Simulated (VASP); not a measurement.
VASP runs on AgBr (space group Fm-3m) share one base input (LDA (Ceperley-Alder, Perdew-Zunger), plane waves, VASP's LDA PAW potentials (set 64)) and change the settings named in each case.

**INCAR**
```
SYSTEM = AgBr
PREC = Accurate
ENCUT = 300
EDIFF = 1E-6
NELM = 100
ALGO = Normal
LREAL = .FALSE.
LASPH = .TRUE.
ISMEAR = 0
SIGMA = 0.01
LMAXMIX = 4
LWAVE = .FALSE.
LCHARG = .FALSE.
ISIF = 2
```

POSCAR:
```
AgBr
2.8791550
  0.0000000000   1.0000000000   1.0000000000
  1.0000000000   0.0000000000   1.0000000000
  1.0000000000   1.0000000000   0.0000000000
Ag Br
1 1
Direct
  0.0000000000   0.0000000000   0.0000000000
  0.5000000000   0.5000000000   0.5000000000
```

File KPOINTS:
```
Automatic mesh
0
Gamma
8 8 8
0 0 0
```

POTCAR, in this order: Ag Br (LDA.64 set). Program: vasp_std.

| change | E(σ→0) (eV/atom) | pressure (GPa) | −TS (eV) |
|---|---|---|---|
| base run | -3.1768 | -4.63 | 0.0000 |
| EDIFF = 1E-09, ENCUT = 420, KPOINTS 11×11×11 Γ-centred mesh | -3.1742 | -4.61 | 0.0000 |
| EDIFF = 1E-03, ENCUT = 240, GGA = PS, KPOINTS 2×2×2 Γ-centred mesh, POTCAR Ag Br (PBE.64 set) | -2.3297 | 1.29 | 0.0000 |
| ENCUT = 150, SIGMA = 0.272 | -2.0981 | -141.93 | -0.0004 |
| EDIFF = 1E-03, KPOINTS 4×4×4 Γ-centred mesh shifted by (0.5, 0.5, 0.5) | -3.1768 | -4.62 | 0.0000 |
| ENCUT = 180, ISMEAR = -1, SIGMA = 0.2, KPOINTS 3×3×3 Γ-centred mesh shifted by (0.5, 0.5, 0.5) | -3.0274 | -49.66 | -0.0062 |
| ENCUT = 240, KPOINTS 6×6×6 Γ-centred mesh | -3.1711 | [?] | 0.0000 |
| AEXX = 0.2, AGGAC = 0.81, AGGAX = 0.72, ALDAC = 0.19, GGA = B3, HFRCUT = -1, ISYM = 3, LHFCALC = .TRUE., PRECFOCK = Fast, KPOINTS 3×3×3 Γ-centred mesh, POTCAR Ag Br (PBE.64 set) | -2.7785 | 5.05 | 0.0000 |
| AEXX = 0.25, GGA = PE, HFSCREEN = 0.2, ISYM = 3, LHFCALC = .TRUE., PRECFOCK = Fast, KPOINTS 2×2×2 Γ-centred mesh, POTCAR Ag Br (PBE.64 set) | -2.7037 | 6.79 | 0.0000 |

Task: Complete the blanks.

Result: 
- ENCUT = 240, KPOINTS 6×6×6 Γ-centred mesh, pressure (GPa): -6.97

Energies of different potentials or functionals have different zeros.  Below 300 eV the pressure carries a Pulay error, which is huge at 150 and 180 eV; at 300 eV it is small here. The PBEsol and hybrid runs use coarse Γ-centred meshes (2×2×2 or 3×3×3), so their pressures and energies can carry a large k-mesh error and don't show the effect of the functional alone.

Left out are runs that ran out of time, are held back, or changed the cell or the kind of run, fixed moments of cells without a moment, rows past the twelfth, gaps on odd meshes, pressures of charged cells and columns that move by less than the noise.

The structure comes from a computed database's AgBr entry; how it stands against other phases isn't given here. The cell was not relaxed at this level, its lattice was scaled by up to 2.5 %.
